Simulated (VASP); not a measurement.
# VClO in VASP: single point with PBE+U

Aim: the single point of VClO with PBE+U.

All numbers are computed with VASP 6.6.1; they aren't measurements. Logs are shortened: lines on timing, memory, paths and dates and some standing lists are left out, and cuts for length are marked.

## (1) The slab as given

The cell holds a slab with vacuum, 6 atoms: a = 7.746 Å, b = 3.525 Å, c = 18.918 Å, α = 90.00°, β = 90.00°, γ = 90.98°.

The cell was built by a generator and needn't be a form met in nature.

## (2) Single point, PBE+U, collinear spin, twin_end start

The input, INCAR:

```
PREC     = Accurate       # precision mode
ENCUT    = 520            # plane-wave cutoff, eV
EDIFF    = 1E-7           # SCF threshold, eV
ISMEAR   = 0              # smearing method
SIGMA    = 0.0122         # smearing width, eV
LREAL    = False          # projectors in reciprocal space
LASPH    = True           # aspherical terms in the spheres
NELM     = 150            # most SCF steps
ALGO     = Fast           # electronic algorithm
ISIF     = 2              # what is computed and relaxed
LWAVE    = False          # write WAVECAR
LCHARG   = False          # write CHGCAR
ISPIN    = 2              # spin polarisation
MAGMOM   = 1.65 1.57 -0.07 -0.08 -0.03 -0.03 # initial moments
LORBIT   = 11             # projections on sites
LMAXMIX  = 4              # l up to which the mixer works
LDAU     = True           # DFT+U
LDAUTYPE = 2            
LDAUL    = 2 -1 -1        # shell
LDAUU    = 5.72 0 0       # U, eV
LDAUJ    = 0 0 0        
LDAUPRINT= 1            
LDIPOL   = True         
IDIPOL   = 3            
DIPOL    = 0.5 0.5 0.501
GGA      = PE             # functional
NBANDS   = 39             # bands
```

The input, KPOINTS:

```
Automatic mesh
0
Gamma
  3 5 1
  0 0.5 0
```

The input, POSCAR:

```
VClO
1.0
   -7.7455420000      0.0000000000      0.0000000000
    0.0603160000      3.5248830000      0.0000000000
    0.0000000000      0.0000000000    -18.9177969000
V O Cl
2 2 2
Direct
    0.9217430000      0.4853950000      0.5506876400
    0.0570740000      0.9921450000      0.4533474500
    0.0537780000      0.9913280000      0.5473909500
    0.9347110000      0.5071710000      0.4547842000
    0.6827870000      0.0079760000      0.5493902100
    0.2854500000      0.5261360000      0.4493123600
```

Potentials or basis: VASP PAW PBE potentials, release 64 (V_sv, O, Cl).

The run is started by

```
> cat potpaw_PBE.64/V_sv/POTCAR potpaw_PBE.64/O/POTCAR potpaw_PBE.64/Cl/POTCAR > POTCAR
> mpirun -np 1 vasp_std > vasp.out
```

OUTCAR:

```text
PREC = Accurate
   ENCUT = 520
   EDIFF = 1E-7
   ISMEAR = 0
   LREAL = False
   LASPH = True
   NELM = 150
   ISIF = 2
   ISPIN = 2
   LORBIT = 11
   GGA = PE

 ion  position               nearest neighbor table
   1  0.922  0.485  0.551-   4 1.82   3 2.04   3 2.04   5 2.48   5 2.63   2 2.75   2 2.76
   2  0.057  0.992  0.453-   3 1.78   4 1.94   4 2.06   6 2.44   6 2.56   1 2.75   1 2.76
   3  0.054  0.991  0.547-   2 1.78   1 2.04   1 2.04
   4  0.935  0.507  0.455-   1 1.82   2 1.94   2 2.06
   5  0.683  0.008  0.549-   1 2.48   1 2.63
   6  0.285  0.526  0.449-   2 2.44   2 2.56

  Warning from LATTYP: Monoclinic adjustment (A1->A3, A2->A1, A3->A2)!
  LATTYP: Found a simple monoclinic cell.
 ALAT       =     3.5253990105
 B/A-ratio  =     5.3661434758
 C/A-ratio  =     2.1970681834
 COS(beta)  =    -0.0171089853

  Lattice vectors:

 A1 = (   0.0603160000,   3.5248830000,   0.0000000000)
 A2 = (   0.0000000000,   0.0000000000, -18.9177969000)
 A3 = (  -7.7455420000,   0.0000000000,   0.0000000000)

Analysis of symmetry for initial positions (statically):
=====================================================================
 Subroutine PRICEL returns:
 Original cell was already a primitive cell.

 Routine SETGRP: Setting up the symmetry group for a
 simple monoclinic supercell.

 Subroutine GETGRP returns: Found  1 space group operations
 (whereof  1 operations were pure point group operations)
 out of a pool of  4 trial point group operations.

The static configuration has the point symmetry C_1 .

Analysis of symmetry for dynamics (positions and initial velocities):
=====================================================================
 Subroutine PRICEL returns:
 Original cell was already a primitive cell.

 Routine SETGRP: Setting up the symmetry group for a
 simple monoclinic supercell.

 Subroutine GETGRP returns: Found  1 space group operations
 (whereof  1 operations were pure point group operations)
 out of a pool of  4 trial point group operations.

The dynamic configuration has the point symmetry C_1 .

Analysis of structural, dynamic, and magnetic symmetry:
=====================================================================
 Subroutine PRICEL returns:
 Original cell was already a primitive cell.

 Routine SETGRP: Setting up the symmetry group for a
 simple monoclinic supercell.

 Subroutine GETGRP returns: Found  1 space group operations
 (whereof  1 operations were pure point group operations)
 out of a pool of  4 trial point group operations.

[... 209 lines left out ...]
  ext. energy  EPLUGINS =         0.00000000
  ---------------------------------------------------
  free energy    TOTEN  =       -33.15497369 eV

  energy without entropy =      -33.15497369  energy(sigma->0) =      -33.15497369

 E-fermi :  -4.1091     XC(G=0):  -2.5012

 val. band max:       -4.2310193224   @ k =   0.3333   0.1000   0.0000
 cond. band min:      -1.4574497724   @ k =   0.0000   0.5000   0.0000
 fundamental gap:      2.7735695499
 Fermi energy:        -4.1090682316

 spin component 1

 k-point     1 :       0.0000    0.1000    0.0000
  band No.  band energies     occupation
      1     -69.2519      1.00000
      2     -68.9196      1.00000
      3     -43.3111      1.00000
      4     -43.1345      1.00000
      5     -42.9630      1.00000
      6     -42.8766      1.00000
[... 317 lines left out ...]
     37       3.7426      0.00000
     38       4.0175      0.00000
 Fermi energy:        -4.1090682316

 spin component 2

 k-point     1 :       0.0000    0.1000    0.0000
  band No.  band energies     occupation
      1     -67.2695      1.00000
      2     -66.9802      1.00000
      3     -41.5293      1.00000
      4     -41.2579      1.00000
      5     -41.1647      1.00000
      6     -40.9123      1.00000
[... 317 lines left out ...]
     37       4.0118      0.00000
     38       4.2056      0.00000
 [bands above 38 left out]

------------------------ aborting loop because EDIFF is reached ----------------------------------------

 vacuum level on the upper side and lower side of the slab       (xc-potential included)        -0.109         0.123

  FORCE on cell =-STRESS in cart. coord.  units (eV):
  Direction    XX          YY          ZZ          XY          YZ          ZX
  --------------------------------------------------------------------------------------
  -------------------------------------------------------------------------------------
  Total        3.6055458     -0.6891357     10.0898203     -0.6397465     -0.4082336     -3.6350319
  in kB       11.1844471     -2.1377075     31.2987458     -1.9845014     -1.2663456    -11.2759133
  external PRESSURE =      13.4484951 kB  Pullay stress =       0.0000000 kB

 VOLUME and BASIS-vectors are now :
 -----------------------------------------------------------------------------
  energy-cutoff  :      520.00
  volume of cell :      516.50
      direct lattice vectors                 reciprocal lattice vectors
    -7.745542000  0.000000000  0.000000000    -0.129106523  0.002209205  0.000000000
     0.060316000  3.524883000  0.000000000     0.000000000  0.283697360  0.000000000
     0.000000000  0.000000000-18.917796900     0.000000000  0.000000000 -0.052860278

 POSITION                                       TOTAL-FORCE (eV/Angst)
 -----------------------------------------------------------------------------------
     -7.11012      1.71096    -10.41780         2.293543      0.170800     -1.938962
     -0.38223      3.49720     -8.57633        -2.507791      0.857544      3.330363
     -0.35675      3.49432    -10.35543        -0.067402      0.217673     -3.005604
     -7.20925      1.78772     -8.60352         1.103064     -0.829648      1.611874
     -5.28807      0.02811    -10.39325        -0.296697     -0.159320     -0.687906
     -2.17923      1.85457     -8.50000        -0.524717     -0.257048      0.690236
 -----------------------------------------------------------------------------------
    total drift:                               -0.001178      0.000645     -0.000959

  FREE ENERGIE OF THE ION-ELECTRON SYSTEM (eV)
  ---------------------------------------------------
  free  energy   TOTEN  =       -33.1549736924 eV

  energy  without entropy=      -33.1549736924  energy(sigma->0) =      -33.15497369

 vacuum level on the upper side and lower side of the slab         1.520         1.756

 total charge

# of ion       s       p       d       tot
------------------------------------------
    1        2.234   6.186   2.891  11.311
    2        2.249   6.212   2.947  11.409
    3        1.571   3.501   0.000   5.073
    4        1.572   3.506   0.000   5.078
    5        1.600   3.527   0.000   5.127
    6        1.600   3.546   0.000   5.146
--------------------------------------------------
tot         10.826  26.478   5.838  43.142

 magnetization (x)

# of ion       s       p       d       tot
------------------------------------------
    1        0.025   0.014   1.946   1.986
    2        0.025   0.015   1.907   1.947
    3       -0.003  -0.047   0.000  -0.050
    4       -0.003  -0.055   0.000  -0.058
    5        0.001  -0.018   0.000  -0.017
    6        0.001  -0.018   0.000  -0.018
--------------------------------------------------
tot          0.046  -0.110   3.853   3.789
```

Run time: 9.8 min. Hardware: 1 thread of Intel Xeon 6975P-C (Granite Rapids), shared host; peak memory 0.87 GiB.

What came out:

- Free energy: -33.1550 eV
- Largest force: 4.256 eV/Å
- Band gap on the k mesh: 2.77 eV, indirect (least direct gap 2.88 eV)
- Net moment: 4.00 μB per cell
- Site moments: V +1.99, +1.95; O -0.05, -0.06; Cl -0.02 μB
- Valence electrons inside the program's atomic spheres: V 11.31, 11.41; O 5.07, 5.08; Cl 5.13, 5.15

Forces on the atoms (eV/Å):
```
V    2.294  0.171 -1.939
V   -2.508  0.858  3.330
O   -0.067  0.218 -3.006
O    1.103 -0.830  1.612
Cl  -0.297 -0.159 -0.688
Cl  -0.525 -0.257  0.690
```

Eigenvalues of the final occupation matrices:
```csv
site,spin,trace,eigenvalues
site 1 d,1,2.43,0.12 0.18 0.26 0.93 0.94
site 1 d,2,0.48,0.04 0.05 0.06 0.13 0.20
site 2 d,1,2.44,0.11 0.19 0.27 0.93 0.94
site 2 d,2,0.53,0.05 0.05 0.07 0.14 0.22
```

The state reached can hang on the start; a lower one may exist.
